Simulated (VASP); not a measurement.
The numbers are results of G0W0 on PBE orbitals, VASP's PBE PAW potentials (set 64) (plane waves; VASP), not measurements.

VASP input:

File KPOINTS:
```
K-points
0
gamma
 4 4 3
0 0 0
```

### POSCAR
```
SnS2
1
    3.6743100000     0.0000000000     0.0000000000
   -1.8371550000     3.1820460000     0.0000000000
    0.0000000000     0.0000000000     6.2288300000
Sn S
1 2
Direct
  0.0000000000   0.0000000000   0.0000000000
  0.3333330000   0.6666670000   0.2346500000
  0.6666670000   0.3333330000   0.7653500000
```

### INCAR
```
# general
SYSTEM       =  SnS2
PREC         =  Normal
ENCUT        =  500
LREAL        =  .FALSE.
LASPH        =  .TRUE.
NBANDS       =  132

# electronic loop
ALGO         =  EVGW0

# smearing
ISMEAR       =  0
SIGMA        =  0.01

# functional
GGA          =  PE

# output
LWAVE        =  .FALSE.
LCHARG       =  .FALSE.

# other
NELMGW       =  1
NOMEGA       =  64
ENCUTGW      =  170
NBANDSGW     =  21
LSPECTRALGW  =  .TRUE.
```

POTCAR, in this order: Sn_d_GW S_GW (PBE.64 set). Program: vasp_std. Read from the step before: WAVECAR, WAVEDER.

The run wrote:

### OSZICAR
```
energies w=
    0.000    0.000    0.543    0.000    1.084    0.000    1.624    0.000
    2.159    0.000    2.690    0.000    3.216    0.000    3.736    0.000
    4.249    0.000    4.756    0.000    5.255    0.000    5.748    0.000
    6.234    0.000    6.713    0.000    7.186    0.000    7.654    0.000
    8.117    0.000    8.576    0.000    9.031    0.000    9.484    0.000
    9.934    0.000   10.384    0.000   10.835    0.000   11.286    0.000
   11.739    0.000   12.196    0.000   12.658    0.000   13.126    0.000
   13.601    0.000   14.085    0.000   14.579    0.000   15.086    0.000
   15.607    0.000   16.145    0.000   16.701    0.000   17.279    0.000
   17.882    0.000   18.513    0.000   19.176    0.000   19.875    0.000
   20.616    0.000   21.405    0.000   22.248    0.000   23.154    0.000
   24.133    0.000   25.196    0.000   26.358    0.000   27.636    0.000
   29.051    0.000   30.630    0.000   32.406    0.000   34.420    0.000
   36.729    0.000   39.405    0.000   42.545    0.000   46.283    0.000
   50.810    0.000   56.404    0.000   63.492    0.000   72.754    0.000
   85.359    0.000  103.486    0.000  131.728    0.000  181.701    0.000
NQ=   1    0.0000    0.0000    0.0000,
 performed        198000 updates of chi_q(r,r)
NQ=   2    0.2500    0.0000    0.0000,
 performed        579000 updates of chi_q(r,r)
NQ=   3    0.5000    0.0000    0.0000,
 performed        855000 updates of chi_q(r,r)
NQ=   4    0.2500    0.2500    0.0000,
 performed       1236000 updates of chi_q(r,r)
NQ=   5    0.0000    0.0000    0.3333,
 performed       1473000 updates of chi_q(r,r)
NQ=   6    0.2500    0.0000    0.3333,
 performed       1854000 updates of chi_q(r,r)
NQ=   7    0.0000    0.2500    0.3333,
 performed       2235000 updates of chi_q(r,r)
NQ=   8    0.5000    0.0000    0.3333,
 performed       2616000 updates of chi_q(r,r)
NQ=   9    0.2500    0.2500    0.3333,
 performed       3030000 updates of chi_q(r,r)
 resolving degeneracies of screened two electron integrals
```

OUTCAR:
```


 k-point   1 :       0.0000    0.0000    0.0000
  band No.  KS-energies  QP-energies   sigma(KS)   V_xc(KS)     V^pw_x(r,r')   Z            occupation Imag(sigma)

      1     -17.9103     -20.4163     -20.9321     -17.4765     -27.1669       0.7252       2.0000       0.2558
      2     -17.9103     -20.4163     -20.9321     -17.4765     -27.1669       0.7252       2.0000       0.2558
      3     -17.8758     -20.3337     -20.8697     -17.4458     -27.0169       0.7179       2.0000       0.1835
      4     -17.8481     -20.3433     -20.9294     -17.4944     -27.0829       0.7264       2.0000       0.1913
      5     -17.8481     -20.3433     -20.9294     -17.4944     -27.0829       0.7264       2.0000       0.1913
      6     -10.6057     -10.7897     -12.9356     -12.6323     -20.7346       0.6068       2.0000       1.3992
      7      -8.6793      -8.8798     -13.7909     -13.4633     -21.1497       0.6120       2.0000       1.0641
      8      -2.2704      -2.9375     -12.8293     -11.9103     -16.4276       0.7259       2.0000       0.5017
      9       2.3848       1.9022     -13.9144     -13.2585     -16.0115       0.7358       2.0000       0.0799
     10       2.3848       1.9022     -13.9144     -13.2585     -16.0115       0.7358       2.0000       0.0799
     11       2.7202       2.2844     -13.9719     -13.3731     -15.9199       0.7278       2.0000       0.0765
     12       2.7202       2.2844     -13.9719     -13.3731     -15.9199       0.7278       2.0000       0.0765
     13       2.8307       2.3205     -13.9413     -13.2416     -16.1108       0.7292       2.0000       0.0789
     14       4.9492       5.4513     -11.2773     -11.9245      -8.0319       0.7759       0.0000      -0.0516
     15       6.6657       7.1368      -9.7714     -10.3713      -5.8814       0.7853       0.0000      -0.0709
     16       8.3675       9.0387     -10.5149     -11.3882      -6.2583       0.7686       0.0000      -0.1232
     17       8.3675       9.0387     -10.5149     -11.3882      -6.2583       0.7686       0.0000      -0.1232
     18      11.5205      11.8862      -8.7243      -9.1940      -4.2732       0.7785       0.0000      -0.1564
     19      12.3994      13.0038      -9.8807     -10.6685      -5.1046       0.7671       0.0000      -0.2061
     20      12.3994      13.0038      -9.8807     -10.6685      -5.1046       0.7671       0.0000      -0.2061
     21      13.1613      13.5080      -9.4672      -9.9273      -4.4614       0.7534       0.0000      -0.2897

 k-point   2 :       0.2500    0.0000    0.0000
  band No.  KS-energies  QP-energies   sigma(KS)   V_xc(KS)     V^pw_x(r,r')   Z            occupation Imag(sigma)

      1     -17.9461     -20.4365     -20.8649     -17.4430     -27.1700       0.7278       2.0000       0.2964
      2     -17.8877     -20.4293     -20.9731     -17.5070     -27.2240       0.7333       2.0000       0.2722
      3     -17.8690     -20.3430     -20.8854     -17.4626     -27.0396       0.7228       2.0000       0.1892
      4     -17.8472     -20.3202     -20.9043     -17.4767     -27.0437       0.7215       2.0000       0.1822
      5     -17.8392     -20.3277     -20.9175     -17.4921     -27.0537       0.7265       2.0000       0.1786
      6      -9.9456     -10.1490     -13.1740     -12.8393     -20.7473       0.6076       2.0000       1.2368
      7      -8.2797      -8.5088     -14.0827     -13.7197     -21.2691       0.6312       2.0000       1.0277
      8      -2.5297      -3.1231     -13.1825     -12.3676     -16.5822       0.7283       2.0000       0.4122
      9      -0.2543      -0.8394     -12.5240     -11.7272     -15.4678       0.7341       2.0000       0.2952
     10       1.0137       0.4755     -12.8940     -12.1406     -15.3545       0.7144       2.0000       0.1471
     11       1.2351       0.7287     -13.3744     -12.6709     -15.7785       0.7198       2.0000       0.1244
     12       2.7667       2.2506     -13.8520     -13.1433     -16.0191       0.7283       2.0000       0.0802
     13       2.8651       2.4211     -14.0308     -13.4254     -15.9362       0.7333       2.0000       0.0720
     14       5.5625       6.1704     -11.5296     -12.3309      -8.1554       0.7587       0.0000      -0.0642
     15       7.6950       8.1913     -10.1049     -10.7427      -6.0969       0.7781       0.0000      -0.0887
     16       9.2382       9.9560     -10.8070     -11.7495      -6.3749       0.7615       0.0000      -0.1587
     17       9.3176       9.8959     -10.4450     -11.2031      -6.0882       0.7629       0.0000      -0.1468
     18      10.3028      10.7997      -9.5554     -10.2037      -5.1026       0.7665       0.0000      -0.1354
     19      11.8691      12.2044      -8.7630      -9.1963      -4.1985       0.7739       0.0000      -0.1733
     20      12.7311      13.0123      -8.6718      -9.0338      -4.0009       0.7770       0.0000      -0.2335
     21      13.2284      13.8473      -9.6257     -10.4266      -4.7046       0.7726       0.0000      -0.2480

 k-point   3 :       0.5000    0.0000    0.0000
  band No.  KS-energies  QP-energies   sigma(KS)   V_xc(KS)     V^pw_x(r,r')   Z            occupation Imag(sigma)

      1     -17.9862     -20.4356     -20.7872     -17.4019     -27.1551       0.7236       2.0000       0.3306
      2     -17.8827     -20.3851     -20.9153     -17.4749     -27.1153       0.7274       2.0000       0.2293
      3     -17.8827     -20.3851     -20.9153     -17.4749     -27.1153       0.7274       2.0000       0.2293
      4     -17.8207     -20.3076     -20.9323     -17.5021     -27.0683       0.7250       2.0000       0.1814
      5     -17.8126     -20.3174     -20.9507     -17.5226     -27.0916       0.7307       2.0000       0.1823
      6      -8.7488      -8.9558     -13.7990     -13.4679     -21.1214       0.6249       2.0000       1.0775
      7      -8.1382      -8.4284     -14.2160     -13.7710     -21.1689       0.6522       2.0000       0.9981
      8      -3.7829      -4.4472     -12.9642     -12.0493     -16.6264       0.7261       2.0000       0.4704
      9      -1.3061      -1.9495     -12.4557     -11.5938     -15.6841       0.7466       2.0000       0.4094
     10       0.5625       0.0410     -13.1455     -12.4185     -15.7818       0.7172       2.0000       0.1717
     11       0.6119       0.0423     -12.7544     -11.9462     -15.6215       0.7048       2.0000       0.1982
     12       2.2677       1.7306     -13.1253     -12.3823     -15.2987       0.7228       2.0000       0.0928
     13       2.7100       2.2482     -13.9429     -13.3096     -15.9083       0.7292       2.0000       0.0761
     14       4.6321       5.1365     -11.1944     -11.8540      -8.1478       0.7647       0.0000      -0.0506
     15       7.5533       8.0228      -9.7179     -10.3205      -5.7434       0.7791       0.0000      -0.0854
     16       9.1825       9.5447      -9.0019      -9.4662      -4.9530       0.7800       0.0000      -0.0933
     17       9.3404      10.0245     -10.5351     -11.4329      -6.1718       0.7621       0.0000      -0.1596
     18      10.3938      11.0974     -11.0321     -11.9774      -6.3267       0.7442       0.0000      -0.2133
     19      13.0662      13.3140      -8.8795      -9.2037      -4.0352       0.7642       0.0000      -0.2564
     20      13.4466      13.7940      -8.6890      -9.1432      -3.9188       0.7648       0.0000      -0.2283
     21      16.1084      16.8758     -10.2597     -11.2878      -4.5586       0.7464       0.0000      -0.4630

 k-point   4 :       0.2500    0.2500    0.0000
  band No.  KS-energies  QP-energies   sigma(KS)   V_xc(KS)     V^pw_x(r,r')   Z            occupation Imag(sigma)

      1     -17.9554     -20.4249     -20.8385     -17.4350     -27.1840       0.7256       2.0000       0.3185
      2     -17.9062     -20.4168     -20.9256     -17.4833     -27.2078       0.7293       2.0000       0.2853
      3     -17.8618     -20.3396     -20.8858     -17.4645     -27.0297       0.7242       2.0000       0.1832
      4     -17.8448     -20.3237     -20.9068     -17.4816     -27.0457       0.7237       2.0000       0.1816
      5     -17.8180     -20.3098     -20.9381     -17.5092     -27.0759       0.7267       2.0000       0.1817
      6      -8.8658      -9.1040     -13.7324     -13.3512     -20.9839       0.6248       2.0000       1.0803
      7      -7.9998      -8.2492     -14.3282     -13.9441     -21.3894       0.6496       2.0000       0.9998
      8      -3.6522      -4.2885     -12.9478     -12.0680     -16.4695       0.7232       2.0000       0.4241
      9      -0.8536      -1.4779     -12.4864     -11.6507     -15.5353       0.7471       2.0000       0.3490
     10      -0.2862      -0.8529     -12.6836     -11.9104     -15.6867       0.7329       2.0000       0.3072
     11       0.7023       0.1673     -13.0599     -12.3137     -15.6184       0.7169       2.0000       0.1647
     12       1.5809       1.0336     -12.8096     -12.0464     -15.1383       0.7172       2.0000       0.1227
     13       2.5095       1.9802     -13.5231     -12.7914     -15.7123       0.7234       2.0000       0.0868
     14       5.4790       6.0684     -11.5413     -12.3219      -8.3207       0.7551       0.0000      -0.0607
     15       9.3289       9.9768     -10.6216     -11.4759      -6.2315       0.7584       0.0000      -0.1519
     16       9.6351      10.2805     -10.9630     -11.8197      -6.5128       0.7534       0.0000      -0.1488
     17       9.9799      10.6325     -10.7189     -11.5911      -6.0841       0.7482       0.0000      -0.1962
     18      10.4606      10.7941      -8.6601      -9.0892      -4.3386       0.7773       0.0000      -0.1240
     19      10.9306      11.4344      -9.6727     -10.3301      -5.0961       0.7663       0.0000      -0.1509
     20      12.8052      13.0991      -8.9767      -9.3583      -4.3430       0.7704       0.0000      -0.2297
     21      14.7253      15.2992      -9.4183     -10.1637      -4.2590       0.7699       0.0000      -0.3474

 k-point   5 :       0.0000    0.0000    0.3333
  band No.  KS-energies  QP-energies   sigma(KS)   V_xc(KS)     V^pw_x(r,r')   Z            occupation Imag(sigma)

      1     -17.9103     -20.4249     -20.9324     -17.4765     -27.1670       0.7276       2.0000       0.2559
      2     -17.9103     -20.4249     -20.9324     -17.4765     -27.1670       0.7276       2.0000       0.2559
      3     -17.8757     -20.3416     -20.8698     -17.4460     -27.0170       0.7202       2.0000       0.1834
      4     -17.8481     -20.3393     -20.9294     -17.4944     -27.0829       0.7252       2.0000       0.1913
      5     -17.8481     -20.3393     -20.9294     -17.4944     -27.0829       0.7252       2.0000       0.1913
...
```
(Selected blocks of OUTCAR.)

The mesh is coarse and the basis finite, so the quasiparticle values are not converged.

The structure comes from a computed database's SnS2 entry (P-3m1); how it stands against other phases isn't given here. The cell was not relaxed at this level. The k-mesh is coarse (spacing up to 0.49 per Å, 2π included), so the numbers may not be converged in it.
